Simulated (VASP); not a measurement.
# Be3PF3 (Amm2) in VASP: a series of runs

Be3PF3 is run at these levels: PBEsol; tasks: single point.

Program: VASP 6.6.1. These are calculated values, not measurements. Logs are shortened: lines on timing, memory, paths and dates and some standing lists are left out, and cuts for length are marked.

## (1) The cell of the first run

It takes space group Amm2 (No. 38, orthorhombic). Conventional cell: a = 4.139 Å, b = 5.853 Å, c = 5.853 Å, α = 90.00°, β = 90.00°, γ = 90.00°. Be (site symmetry mm2) has 4 F at 1.78 to 2.38 Å and 2 P at 2.09 Å within 2.4 Å. Be (site symmetry m) has 4 F at 1.77 to 2.38 Å and 2 P at 2.08 Å within 2.4 Å. P (site symmetry mm2) has 6 Be at 2.08 to 2.09 Å and 12 F at 2.82 to 3.04 Å within 3.1 Å. F (site symmetry mm2) has 4 Be at 1.77 to 2.38 Å within 2.4 Å. F (site symmetry m) has 4 Be at 1.78 to 2.38 Å within 2.4 Å.

## (2) Single point, PBEsol (atoms displaced along a vibrational mode)

INCAR reads:

```
PREC     = Accurate       # precision mode
ENCUT    = 520            # plane-wave cutoff, eV
EDIFF    = 1E-7           # SCF threshold, eV
ISMEAR   = 0              # smearing method
SIGMA    = 0.02           # smearing width, eV
LREAL    = F              # projectors in reciprocal space
LASPH    = T              # aspherical terms in the spheres
NELM     = 60             # most SCF steps
ALGO     = Normal         # electronic algorithm
ISIF     = 2              # what is computed and relaxed
LWAVE    = F              # write WAVECAR
LCHARG   = T              # write CHGCAR
GGA      = PS             # functional
LELF     = T              # ELF
LVHAR    = T            
NBANDS   = 25             # bands
```

KPOINTS reads:

```
regular mesh
0
Gamma
  8 8 8
```

POSCAR reads:

```
Be3PF3
1.0
    4.1386694348      0.0000000000      0.0000000000
    0.0000000000      4.1386694348      0.0000000000
    0.0000000000      0.0000000000      4.1386694348
Be P F
3 1 3
Direct
    0.0000000000      0.4453268318      0.4453268318
    0.5000000000      0.0000000000      0.5546731682
    0.5000000000      0.5546731682      0.0000000000
    0.5000000000      0.5000000000      0.5000000000
    0.5000000000     -0.0189203157     -0.0189203157
    0.0000000000      0.5000000000      0.0189203157
    0.0000000000      0.0189203157      0.5000000000
```

Potentials or basis: VASP PAW PBE potentials, release 64 (Be, P, F).

The run is started by

```console
$ cat potpaw_PBE.64/Be/POTCAR potpaw_PBE.64/P/POTCAR potpaw_PBE.64/F/POTCAR > POTCAR
$ mpirun -np 1 vasp_std > vasp.out
```

OUTCAR:

```text
PREC = Accurate
   ENCUT = 520
   EDIFF = 1E-7
   ISMEAR = 0
   LREAL = F
   LASPH = T
   NELM = 60
   ISIF = 2
   GGA = PS

 ion  position               nearest neighbor table
   1  0.000  0.445  0.445-   6 1.78   7 1.78   4 2.09   4 2.09
   2  0.500  0.000  0.555-   5 1.77   4 2.08   4 2.08   7 2.08   7 2.08
   3  0.500  0.555  0.000-   5 1.77   4 2.08   4 2.08   6 2.08   6 2.08
   4  0.500  0.500  0.500-   2 2.08   3 2.08   3 2.08   2 2.08   1 2.09   1 2.09
   5  0.500  0.981  0.981-   2 1.77   3 1.77
   6  0.000  0.500  0.019-   1 1.78   3 2.08   3 2.08
   7  0.000  0.019  0.500-   1 1.78   2 2.08   2 2.08

  LATTYP: Found a simple cubic cell.
 ALAT       =     4.1386694348

  Lattice vectors:

 A1 = (   4.1386694348,   0.0000000000,   0.0000000000)
 A2 = (   0.0000000000,   4.1386694348,   0.0000000000)
 A3 = (   0.0000000000,   0.0000000000,   4.1386694348)

Analysis of symmetry for initial positions (statically):
=====================================================================
 Subroutine PRICEL returns:
 Original cell was already a primitive cell.

 Routine SETGRP: Setting up the symmetry group for a
 simple cubic supercell.

 Subroutine GETGRP returns: Found  4 space group operations
 (whereof  4 operations were pure point group operations)
 out of a pool of 48 trial point group operations.

The static configuration has the point symmetry C_2v.

Analysis of symmetry for dynamics (positions and initial velocities):
=====================================================================
 Subroutine PRICEL returns:
 Original cell was already a primitive cell.

 Routine SETGRP: Setting up the symmetry group for a
 simple cubic supercell.

 Subroutine GETGRP returns: Found  4 space group operations
 (whereof  4 operations were pure point group operations)
 out of a pool of 48 trial point group operations.

The dynamic configuration has the point symmetry C_2v.

 Subroutine INISYM returns: Found  4 space group operations
 (whereof  4 operations are pure point group operations),
 and found     1 'primitive' translations

----------------------------------------------------------------------------------------

                                     Primitive cell

  volume of cell :      70.8895

  direct lattice vectors                    reciprocal lattice vectors
[... 99 lines left out ...]
   EDIFFG = 0.1E-05   stopping-criterion for IOM
   NSW    =      0    number of steps for IOM
   IBRION =     -1    ionic relax: 0-MD 1-quasi-New 2-CG
   NFREE  =      0    steps in history (QN), initial steepest desc. (CG)
   ISIF   =      2    stress and relaxation
   ISYM   =      2    0-nonsym 1-usesym 2-fastsym
   POTIM  = 0.5000    time-step for ionic-motion
   TEBEG  =    0.0;   TEEND  =   0.0 temperature during run
   PSTRESS=    0.0 pullay stress
   NELECT =      32.0000    total number of electrons
   NUPDOWN=      -1.0000    fix difference up-down
   EMIN   =  10.00;   EMAX   =-10.00  energy-range for DOS
   EFERMI =   0.00;   METHOD = LEGACY
   ISMEAR =     0;   SIGMA  =   0.02  broadening in eV -4-tet -1-fermi 0-gaus
   EFERMI_NEDOS =   21; number of points for ismear=-14 and -15
   IALGO  =     38    algorithm
   IMIX   =      4    mixing-type and parameters
     AMIX     =   0.40;   BMIX     =  1.00
     AMIX_MAG =   1.60;   BMIX_MAG =  1.00
  volume/ion in A,a.u.               =      10.13        68.34
  Fermi-wavevector in a.u.,A,eV,Ry     =   1.255830  2.373174 21.457860  1.577108
  Thomas-Fermi vector in A             =   2.389567
   LORBIT       =      0    0 simple, 1 ext, 2 COOP (PROOUT), +10 PAW based schemes
   GGA     = PS    functional components
   LHFCALC =     F    Hartree Fock is set to
   AEXX    =    0.0000 exact exchange contribution
   IVDW    =     0    specifies the selected vdW correction
   LEPSILON=     F    determine dielectric tensor
   LRPA    =     F    only Hartree local field effects (RPA)
 non-spin polarized calculation
 Gauss-broadening in eV      SIGMA  =   0.02
  energy-cutoff  :      520.00
  volume of cell :       70.89
 maximum number of plane-waves:      1935
   NGX = 15   NGY = 15   NGZ = 15

 number of electron      32.0000014 magnetization

 Free energy of the ion-electron system (eV)
  ---------------------------------------------------
  ext. energy  EPLUGINS =         0.00000000
  ---------------------------------------------------
  free energy    TOTEN  =       -34.95654281 eV

  energy without entropy =      -34.95654281  energy(sigma->0) =      -34.95654281

 E-fermi :   3.1543     XC(G=0): -10.2573

 val. band max:        3.0564034979   @ k =   0.5000   0.5000   0.5000
 cond. band min:       6.5361598575   @ k =   0.0000   0.0000   0.0000
 fundamental gap:      3.4797563596
 Fermi energy:         3.1542533503

 k-point     1 :       0.0000    0.0000    0.0000
  band No.  band energies     occupation
      1     -20.0500      2.00000
      2     -19.4019      2.00000
      3     -19.1536      2.00000
      4      -6.5148      2.00000
      5      -3.4636      2.00000
      6      -3.4459      2.00000
[... 661 lines left out ...]
     24      13.2174      0.00000
     25      13.8836      0.00000

 [... further k-points ...]

------------------------ aborting loop because EDIFF is reached ----------------------------------------

  FORCE on cell =-STRESS in cart. coord.  units (eV):
  Direction    XX          YY          ZZ          XY          YZ          ZX
  --------------------------------------------------------------------------------------
  -------------------------------------------------------------------------------------
  Total        0.1129105      1.2974392      1.2974392      0.0000000      0.8787870      0.0000000
  in kB        2.5518938     29.3234705     29.3234705      0.0000000     19.8614966      0.0000000
  external PRESSURE =      20.3996116 kB  Pullay stress =       0.0000000 kB

 VOLUME and BASIS-vectors are now :
 -----------------------------------------------------------------------------
  energy-cutoff  :      520.00
  volume of cell :       70.89
      direct lattice vectors                 reciprocal lattice vectors
     4.138669435  0.000000000  0.000000000     0.241623550  0.000000000  0.000000000
     0.000000000  4.138669435  0.000000000     0.000000000  0.241623550  0.000000000
     0.000000000  0.000000000  4.138669435     0.000000000  0.000000000  0.241623550

 POSITION                                       TOTAL-FORCE (eV/Angst)
 -----------------------------------------------------------------------------------
      0.00000      1.84306      1.84306         0.000000     -1.267758     -1.267758
      2.06933      0.00000      2.29561         0.000000      0.017421      1.274085
      2.06933      2.29561      0.00000         0.000000      1.274085      0.017421
      2.06933      2.06933      2.06933         0.000000     -0.037834     -0.037834
      2.06933      4.06036      4.06036         0.000000     -0.821899     -0.821899
      0.00000      2.06933      0.07830         0.000000     -0.031091      0.867076
      0.00000      0.07830      2.06933         0.000000      0.867076     -0.031091
 -----------------------------------------------------------------------------------
    total drift:                                0.000000     -0.000151     -0.000150

  FREE ENERGIE OF THE ION-ELECTRON SYSTEM (eV)
  ---------------------------------------------------
  free  energy   TOTEN  =       -34.9565428120 eV

  energy  without entropy=      -34.9565428120  energy(sigma->0) =      -34.95654281
```

stdout:

```text
POSCAR found type information on POSCAR BeP F
 POSCAR found :  3 types and       7 ions
 scaLAPACK will be used
 -----------------------------------------------------------------------------
|                                                                             |
|                                                                             |
|     You enforced a specific xc type in the INCAR file but a different       |
|     I HOPE YOU KNOW WHAT YOU ARE DOING!                                     |
|                                                                             |
 -----------------------------------------------------------------------------

 LDA part: xc-table for (Slater+PW92), standard interpolation
 POSCAR, INCAR and KPOINTS ok, starting setup
 FFT: planning ... GRIDC
 FFT: planning ... GRID_SOFT
 FFT: planning ... GRID
 WAVECAR not read
 entering main loop
```

It took 95 s on 1 thread of Intel Xeon 6975P-C (Granite Rapids), shared host; peak memory 0.27 GiB.

What came out:

```yaml
Free_energy: -34.9565 eV
Pressure: 2.0 GPa
Largest_force: 1.793 eV/Å
Band_gap_on_the_k_mesh: 3.48 eV (least direct gap 3.95 eV)
```

Forces in eV/Å, atoms in the order of the input:
```
Be   0.000 -1.268 -1.268
Be   0.000  0.017  1.274
Be   0.000  1.274  0.017
P    0.000 -0.038 -0.038
F    0.000 -0.822 -0.822
F    0.000 -0.031  0.867
F    0.000  0.867 -0.031
```

Levels at points of the mesh, in eV from the valence-band top:
```
           k point  band 12  band 13  band 14  band 15  band 16  band 17  band 18  band 19  band 20  band 21
(0.00, 0.00, 0.00)    -3.07    -3.05    -0.80    -0.77    -0.47     3.48     3.60     6.10     8.14     8.28
(0.50, 0.00, 0.00)    -3.19    -3.09    -2.37    -1.42    -1.36     5.06     5.18     7.71     7.91     8.55
(0.00, 0.50, 0.00)    -3.45    -3.19    -2.40    -1.35    -1.05     4.69     4.84     7.71     7.82     9.09
(0.50, 0.50, 0.00)    -3.51    -2.87    -2.08    -0.99    -0.84     4.67     5.44     6.58     7.70     7.81
(0.00, 0.50, 0.50)    -3.82    -2.70    -1.89    -1.25    -1.14     4.73     5.24     6.44     7.57     7.68
(0.50, 0.50, 0.50)    -3.03    -2.70    -0.05    -0.02     0.00     4.10     4.14     4.21     6.13     6.24
```

Caveat: the cell differs from its parent crystal (atoms displaced along a vibrational mode); the PAW data sets were made with another functional, which shifts forces and pressure a little. A k mesh can miss the band edges.

## (3) Single point, PBEsol (atoms displaced along a vibrational mode)

INCAR reads:

```
SYSTEM = Be3PF3
PREC = Accurate
ENCUT = 520
EDIFF = 1E-6
ISMEAR = 0
SIGMA = 0.02
LREAL = .FALSE.
LASPH = .TRUE.
NELM = 80
ALGO = Normal
ISIF = 2
LWAVE = .FALSE.
LCHARG = .TRUE.
GGA = PS
LELF = .TRUE.
LVHAR = .TRUE.
NBANDS = 25
```

KPOINTS reads:

```
Automatic mesh
0
G
  8 8 8
  0 0 0
```

POSCAR reads:

```
Be3PF3
1.0
    4.1386694348      0.0000000000      0.0000000000
    0.0000000000      4.1386694348      0.0000000000
    0.0000000000      0.0000000000      4.1386694348
Be P F
3 1 3
Direct
    0.0000000000      0.4760804889      0.4760804889
    0.5000000000      0.0010751519      0.4760804889
    0.5000000000      0.4760804889      0.0010751519
    0.5000000000      0.5033061315      0.5033061315
    0.5000000000      0.0092539028      0.0092539028
    0.0000000000      0.4982852494      0.0092539028
    0.0000000000      0.0092539028      0.4982852494
```

Potentials or basis: VASP PAW PBE potentials, release 64 (Be, P, F).

The run is started by

```console
$ cat potpaw_PBE.64/Be/POTCAR potpaw_PBE.64/P/POTCAR potpaw_PBE.64/F/POTCAR > POTCAR
$ mpirun -np 1 vasp_std > vasp.out
```

Wall time 85 s (1 thread of Intel Xeon 6975P-C (Granite Rapids), shared host); peak memory 0.27 GiB.

Results (log left out):

* Free energy: -34.2912 eV
* Pressure: 0.4 GPa
* Largest force: 1.020 eV/Å
* Band gap on the k mesh: 3.50 eV (least direct gap 3.66 eV)

Forces in eV/Å, atoms in the order of the input:
```
Be   0.000 -0.721 -0.721
Be   0.000  0.031 -0.728
Be   0.000 -0.728  0.031
P    0.000  0.370  0.370
F    0.000  0.585  0.585
F    0.000 -0.125  0.588
F    0.000  0.588 -0.125
```

Stress tensor (GPa, compression positive):
```
0.11 0.00 0.00
0.00 0.62 0.38
0.00 0.38 0.62
```

Levels at points of the mesh, in eV from the valence-band top:
| k point | band 14 | band 15 | band 16 | band 17 | band 18 | band 19 |
| --- | --- | --- | --- | --- | --- | --- |
| (0.00, 0.00, 0.00) | -0.92 | -0.90 | -0.84 | 3.50 | 3.52 | 5.99 |
| (0.50, 0.00, 0.00) | -2.51 | -1.53 | -1.52 | 4.89 | 5.10 | 7.46 |
| (0.00, 0.50, 0.00) | -2.51 | -1.51 | -1.45 | 4.79 | 4.98 | 7.59 |
| (0.50, 0.50, 0.00) | -2.42 | -1.03 | -0.99 | 4.23 | 5.61 | 6.08 |
| (0.00, 0.50, 0.50) | -2.36 | -1.07 | -1.06 | 4.25 | 5.51 | 6.05 |
| (0.50, 0.50, 0.50) | -0.01 | -0.01 | 0.00 | 3.66 | 3.68 | 3.68 |

Caveat: the cell differs from its parent crystal (atoms displaced along a vibrational mode); the PAW data sets were made with another functional, which shifts forces and pressure a little.

(Continued in part 2 of 2.)
